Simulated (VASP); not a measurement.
# A VASP study of AlN (PBE): structure first, properties next, part 7 of 8

What structure and properties does PBE give AlN, and how near are they to the measured ones? The start is a cell from a database of measured crystal structures.

VASP 6.6.1, plane waves and PAW; the level of theory is named at each step.

So far. Step 10 (Core levels (PBE)): Atoms of one element give levels within 0.1 eV of each other. Step 11 (Starting orbitals for the hybrid): The run ends at a pressure of -0.14 GPa, with forces up to 0.0059 eV/Å.

**12. Band structure (HSE06)**

This step: HSE06; plane waves and PAW (Al, N) (VASP 6.6.1).

HSE06 mixes in a quarter of exact exchange at short range, at far higher cost; in semiconductors this cures much of the gap error, while metals seldom gain.

File INCAR:

```
SYSTEM = AlN
PREC = Accurate
ENCUT = 520
EDIFF = 1E-06
NELM = 100
ISMEAR = 0
SIGMA = 0.05
LREAL = .FALSE.
ALGO = Normal
LHFCALC = .TRUE.
AEXX = 0.25
GGA = PE
HFSCREEN = 0.2
LASPH = .TRUE.
NBANDS = 14
PRECFOCK = Fast
LORBIT = 11
LWAVE = .FALSE.
LCHARG = .FALSE.
KPAR = 4
```

File POSCAR:

```
AlN
1.0
    3.1295215986      0.0000000000      0.0000000000
   -1.5647607993      2.7102452061      0.0000000000
    0.0000000000      0.0000000000      5.0147745679
Al N
2 2
Direct
    0.6666666667      0.3333333333      0.0001193990
    0.3333333333      0.6666666667      0.5001193990
    0.6666666667      0.3333333333      0.3818806010
    0.3333333333      0.6666666667      0.8818806010
```

File KPOINTS:

```
Automatic mesh
0
Gamma
5 5 3
0 0 0
```

File KPOINTS_OPT:

```
Line mode
6
Line-mode
Reciprocal
  0.00000000   0.00000000   0.00000000 GAMMA
  0.50000000   0.00000000   0.00000000 M

  0.50000000   0.00000000   0.00000000 M
  0.33333333   0.33333333   0.00000000 K

  0.33333333   0.33333333   0.00000000 K
  0.00000000   0.00000000   0.00000000 GAMMA

  0.00000000   0.00000000   0.00000000 GAMMA
  0.00000000   0.00000000   0.50000000 A

  0.00000000   0.00000000   0.50000000 A
  0.50000000   0.00000000   0.50000000 L

  0.50000000   0.00000000   0.50000000 L
  0.33333333   0.33333333   0.50000000 H

  0.33333333   0.33333333   0.50000000 H
  0.00000000   0.00000000   0.50000000 A

  0.50000000   0.00000000   0.50000000 L
  0.50000000   0.00000000   0.00000000 M

  0.33333333   0.33333333   0.00000000 K
  0.33333333   0.33333333   0.50000000 H
```

Potentials, in the order of the species: Al and N (PBE family, release 64).

The WAVECAR or CHGCAR of an earlier step is read.

On the command line:

```console
mpirun -np 4 vasp_std
```

The program printed:

```text
[banner, memory and clock lines left out]
running    4 mpi-ranks, on    1 nodes
 distrk:  each k-point on    1 cores,    4 groups
 distr:  one band on    1 cores,    1 groups

 POSCAR found type information on POSCAR AlN
 POSCAR found :  2 types and       4 ions
 LDA part: xc-table for (Slater+PW92), standard interpolation
 found WAVECAR, reading the header
 POSCAR, INCAR and KPOINTS ok, starting setup
 FFT: planning ... GRIDC
 FFT: planning ... GRID_SOFT
 FFT: planning ... GRID
 reading WAVECAR
 the WAVECAR file was read successfully
 initial charge from wavefunction
 entering main loop
       N       E                     dE             d eps       ncg     rms          rms(c)
DAV:   1    -0.349343621706E+02   -0.34934E+02   -0.92279E-01   414   0.673E+00    0.124E+01
DAV:   2    -0.349401501842E+02   -0.57880E-02   -0.11907E-02   346   0.880E-01    0.812E+00
DAV:   3    -0.349390056171E+02    0.11446E-02   -0.31287E-04   358   0.172E-01    0.485E+00
DAV:   4    -0.349385812114E+02    0.42441E-03   -0.11701E-04   364   0.832E-02    0.286E+00
DAV:   5    -0.349384489556E+02    0.13226E-03   -0.36255E-05   370   0.468E-02    0.166E+00
DAV:   6    -0.349384032209E+02    0.45735E-04   -0.10306E-05   380   0.284E-02    0.953E-01
DAV:   7    -0.349383891477E+02    0.14073E-04   -0.36561E-06   364   0.178E-02    0.551E-01
DAV:   8    -0.349383843104E+02    0.48372E-05   -0.11863E-06   248   0.105E-02    0.323E-01
DAV:   9    -0.349383831373E+02    0.11732E-05   -0.64480E-07   260   0.769E-03    0.185E-01
DAV:  10    -0.349383827625E+02    0.37481E-06   -0.26080E-07   230   0.449E-03
   1 F= -.34938383E+02 E0= -.34938383E+02  d E =-.118271E-15
 Start KPOINTS_OPT (optional k-point list driver)
k-point batch [1-10\54]
       N       E                     dE             ncg
DAV:   1     0.668619440764E+03   -0.34730E+04      280
DAV:   2    -0.346934499116E+02   -0.70331E+03      364
DAV:   3    -0.960584554754E+02   -0.61365E+02      352
DAV:   4    -0.969874122507E+02   -0.92896E+00      364
DAV:   5    -0.969991779683E+02   -0.11766E-01      376
DAV:   6    -0.969994018847E+02   -0.22392E-03      370
DAV:   7    -0.969994074518E+02   -0.55671E-05      322
DAV:   8    -0.969994076298E+02   -0.17804E-06      260
[...]
k-point batch [51-54\54]
       N       E                     dE             ncg
DAV:   1     0.410068035003E+04   -0.24606E+04      112
DAV:   2     0.383681126903E+04   -0.26387E+03      144
DAV:   3     0.381407838325E+04   -0.22733E+02      142
DAV:   4     0.381367464974E+04   -0.40373E+00      148
DAV:   5     0.381366969967E+04   -0.49501E-02      154
DAV:   6     0.381366961579E+04   -0.83878E-04      136
DAV:   7     0.381366961345E+04   -0.23429E-05      136
DAV:   8     0.381366961337E+04   -0.74384E-07      104
```

Run time: 2 min. Hardware: 4 MPI ranks of AMD EPYC 9R45, shared host; peak memory 1.1 GiB.

OUTCAR, selected parts (step 12):

```text
   k-points           NKPTS =     10   k-points in BZ     NKDIM =     75   number of bands    NBANDS=     14

   NELECT =      16.0000    total number of electrons

  exchange ACFDT corr.  =         0.00000000  see jH, gK, PRB 81, 115126

 E-fermi :   5.3362

 k-point     1 :       0.0000    0.0000    0.0000
  band No.  band energies     occupation
    ...
      4       4.1189      2.00000
      5       4.1189      2.00000
      6       4.8373      2.00000
      7       4.8373      2.00000
      8       5.0680      2.00000
      9      10.4704      0.00000
     10      13.0466      0.00000
     11      17.3927      0.00000
     12      17.7129      0.00000
     13      17.7129      0.00000
    ...

 POSITION                                       TOTAL-FORCE (eV/Angst)
 -----------------------------------------------------------------------------------
      1.56476      0.90342      0.00060        -0.000000      0.000000      0.009184
     -0.00000      1.80683      2.50799         0.000000     -0.000000      0.009184
      1.56476      0.90342      1.91505        -0.000000      0.000000     -0.009184
     -0.00000      1.80683      4.42243         0.000000     -0.000000     -0.009184
 -----------------------------------------------------------------------------------
    total drift:                               -0.000000      0.000000      0.000299

  FREE ENERGIE OF THE ION-ELECTRON SYSTEM (eV)
  ---------------------------------------------------
  free  energy   TOTEN  =       -34.9383827625 eV

  energy  without entropy=      -34.9383827625  energy(sigma->0) =      -34.93838276

[... 8 parts as in an earlier step ...]

[... 8 further parts left out ...]
```

The PAW data sets were made with PBE, which is usual practice but a small mismatch for other functionals.

This step gave:

| Property | Result |
| --- | --- |
| SCF cycles | 10 |
| free energy (TOTEN) | -34.94 eV |
| Fermi energy | 5.336 eV |
| least gap on mesh and path | 5.402 eV |
| least direct gap on mesh and path | 5.402 eV |

The electronic bands at the labelled points (eV, zero at the valence-band top; v1 is the highest filled band, c1 the lowest empty one):

| point | v4 | v3 | v2 | v1 | c1 | c2 | c3 | c4 |
| --- | --- | --- | --- | --- | --- | --- | --- | --- |
| Γ | -0.95 | -0.23 | -0.23 | 0.00 | 5.40 | 7.98 | 12.32 | 12.64 |
| 0.40 of the way | -2.01 | -1.51 | -0.37 | -0.28 | 7.09 | 9.20 | 10.21 | 11.25 |
| M | -3.60 | -2.28 | -1.87 | -0.77 | 7.12 | 7.13 | 9.57 | 11.95 |
| 0.40 of the way | -3.42 | -2.94 | -1.94 | -1.38 | 6.95 | 8.10 | 10.07 | 11.79 |
| K | -4.09 | -2.64 | -2.56 | -2.56 | 6.35 | 9.88 | 11.25 | 11.25 |
| 0.40 of the way | -4.08 | -2.31 | -1.34 | -0.96 | 8.07 | 8.74 | 9.96 | 11.04 |
| Γ | -0.95 | -0.23 | -0.23 | 0.00 | 5.40 | 7.98 | 12.32 | 12.64 |
| 0.40 of the way | -0.88 | -0.87 | -0.30 | -0.30 | 6.10 | 8.07 | 12.04 | 12.60 |
| A | -0.60 | -0.60 | -0.60 | -0.60 | 7.79 | 7.79 | 11.85 | 11.85 |
| 0.40 of the way | -1.60 | -1.60 | -0.98 | -0.98 | 8.20 | 8.20 | 10.83 | 10.83 |
| L | -1.60 | -1.60 | -1.47 | -1.47 | 6.59 | 6.59 | 10.68 | 10.68 |
| 0.60 of the way | -3.27 | -3.27 | -0.97 | -0.97 | 7.79 | 7.79 | 10.41 | 10.41 |
| H | -4.11 | -4.11 | -0.88 | -0.88 | 8.86 | 8.86 | 9.21 | 9.21 |
| 0.40 of the way | -2.39 | -2.39 | -1.27 | -1.27 | 7.94 | 7.94 | 10.99 | 10.99 |
| A | -0.60 | -0.60 | -0.60 | -0.60 | 7.79 | 7.79 | 11.85 | 11.85 |
| jump to L | -1.60 | -1.60 | -1.47 | -1.47 | 6.59 | 6.59 | 10.68 | 10.68 |
| 0.40 of the way | -2.48 | -2.01 | -1.20 | -1.13 | 6.25 | 7.18 | 10.60 | 11.18 |
| M | -3.60 | -2.28 | -1.87 | -0.77 | 7.12 | 7.13 | 9.57 | 11.95 |
| jump to K | -4.09 | -2.64 | -2.56 | -2.56 | 6.35 | 9.88 | 11.25 | 11.25 |
| 0.40 of the way | -4.62 | -2.98 | -1.85 | -1.85 | 6.93 | 9.79 | 10.42 | 10.42 |
| H | -4.11 | -4.11 | -0.88 | -0.88 | 8.86 | 8.86 | 9.21 | 9.21 |

Of the projections kept (Al, N), the largest for each band there; the rest of the weight can lie on other orbitals:

| point | v4 | v3 | v2 | v1 | c1 | c2 | c3 | c4 |
| --- | --- | --- | --- | --- | --- | --- | --- | --- |
| Γ | N 0.89 | N 0.97 | N 0.97 | N 0.97 | N 0.71 | Al 0.69 | N 0.92 | Al 0.98 |
| M | N 0.72 | N 0.80 | N 0.82 | N 0.90 | Al 0.81 | N 0.67 | Al 0.52 | N 0.90 |
| K | N 0.63 | N 0.84 | N 0.78 | N 0.78 | Al 0.93 | N 0.99 | N 0.83 | N 0.83 |
| Γ | N 0.89 | N 0.97 | N 0.97 | N 0.97 | N 0.71 | Al 0.69 | N 0.92 | Al 0.98 |
| A | N 0.93 | N 0.93 | N 0.93 | N 0.93 | N 0.67 | N 0.67 | Al 0.60 | Al 0.60 |
| L | N 0.84 | N 0.84 | N 0.87 | N 0.87 | Al 0.59 | Al 0.59 | Al 0.89 | Al 0.89 |

The electronic bands as a text plot (rows in eV, shown from -6.4 to 9.2 only):

```
    8.9 |  ++      +    ++  ++                 +
    8.2 |++  ++   +     ++    ++++  +++       + ++++++++        +
    7.6 |    +++ +        ++      ++   +     +          +      +
    6.9 |  ++   ++++  ++         +      ++ ++            ++++ +
    6.3 | +         ++      ++  +         +              ++  +
    5.6 |+                    ++
    5.0 |
    4.3 |
    3.7 |
    3.0 |
    2.4 |
    1.7 |
    1.1 |
    0.4 |
   -0.2 |******           ********
   -0.9 |**  *****      ***************     ******  *********   *
   -1.5 | ***  *  *   ********   *   *******      ****   * *  **
   -2.2 |  ********** ****                 *      **     *****
   -2.8 |  **     * **    **                *                **
   -3.5 |    ** ****  **          ***        *  **    ***  **  **
   -4.1 |    *** *********           **       **    **       *  *
   -4.8 |    ** *     ****             *          **       *****
   -5.4 |      *  ****    **     *      **   *****       **     *
   -6.1 |****   **          *****         ***            ****
         Γ      M    K        Γ   A       L    H       A|L M|K  H
```

The gap moves by +1.35 eV against PBE, which ran on another mesh.

(Part 7 of 8 ends here.)

[Lines on the potential files, build, host, timing and source positions are cut from VASP's logs without a mark.]

[Logs are printed without paths, hosts, clocks, repeated set-up lines and the standing remarks that a program may print on its own settings, such as how far it seeks lower states.]

[Hosts, paths, dates, database ids (printed as entryN), source tags and the programs' standing remarks are cut or masked in the printed files.]

[A measured line is paired with the nearest computed mode of its activity, which favours agreement.]

[In band tables of VASP the shares of atoms and orbitals are scaled to a sum of 1 inside the atoms' spheres.]
